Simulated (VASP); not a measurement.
All values below come from PBE GGA, VASP's PBE PAW potentials (set 64) (plane waves; VASP).

A VASP calculation is set up with these files.

**KPOINTS**
```
Automatic mesh
0
G
  11 11 1
```

### POSCAR
```
V(110) slab
59.2911540
  0.0437375853   0.0000000000   0.0000000000
 -0.0145792007   0.0412361965   0.0000000000
  0.0000000000   0.0000000000   0.4999999978
V
7
Cartesian
  0.0145791923   0.0206180982   0.1444244225
  0.0437375853   0.0000000000   0.1780511936
  0.0145791923   0.0206180982   0.2139966011
  0.0000000000   0.0000000000   0.2499999989
  0.0145791923   0.0206180982   0.2860033967
  0.0000000000   0.0000000000   0.3219488042
  0.0145791923   0.0206180982   0.3555755753
```

### INCAR
```
SIGMA = 0.1   ! width (eV)
LMAXMIX = 4   ! l cut-off of mixed one-centre charges
LORBIT = 11   ! lm-projected
ISMEAR = 1   ! Methfessel-Paxton
ALGO = Normal
GGA = PE
PREC = Normal
LCHARG = .False.
EDIFF = 1E-6
LVHAR = .True.
IDIPOL = 3
LASPH = .True.   ! aspherical one-centre terms
SYSTEM = V(110) slab
LREAL = .False.   ! projection in real space or not
LWAVE = .False.
NELM = 100
ENCUT = 400   ! plane-wave cut-off (eV)
DIPOL = 0.5 0.5 0.5
NELMIN = 4
LDIPOL = .True.
```

POTCAR, in this order: V_sv (PBE.64 set). Program: vasp_std. Read from the step before: WAVECAR.

**Question.** Predict the energy per atom (σ→0), band gap (on the k-mesh).

**Answer.** 
```yaml
energy per atom (σ→0): -8.720 eV/atom
band gap (on the k-mesh): none (metal, semimetal or under 0.01 eV)
```

File OSZICAR:
```
...
DAV:   1    -0.610428122091E+02   -0.61043E+02   -0.57264E-03  5094   0.470E-01    0.271E-01
DAV:   2    -0.611475141202E+02   -0.10470E+00   -0.69531E-01  5346   0.490E+00    0.279E+00
DAV:   3    -0.610437196303E+02    0.10379E+00   -0.61389E-01  5648   0.365E+00    0.487E-01
DAV:   4    -0.610416695733E+02    0.20501E-02   -0.13496E-02  5146   0.904E-01    0.258E-02
DAV:   5    -0.610417819912E+02   -0.11242E-03   -0.74313E-04  5058   0.181E-01    0.708E-02
DAV:   6    -0.610417421065E+02    0.39885E-04   -0.29332E-04  5072   0.126E-01    0.152E-02
DAV:   7    -0.610417417260E+02    0.38050E-06   -0.86292E-06  4336   0.220E-02
   1 F= -.61041742E+02 E0= -.61043214E+02  d E =0.441768E-02
```

The cell is a thin slab with vacuum, built from V (bcc): (110) face. The run is not spin-polarised, so no magnetic state was tried.
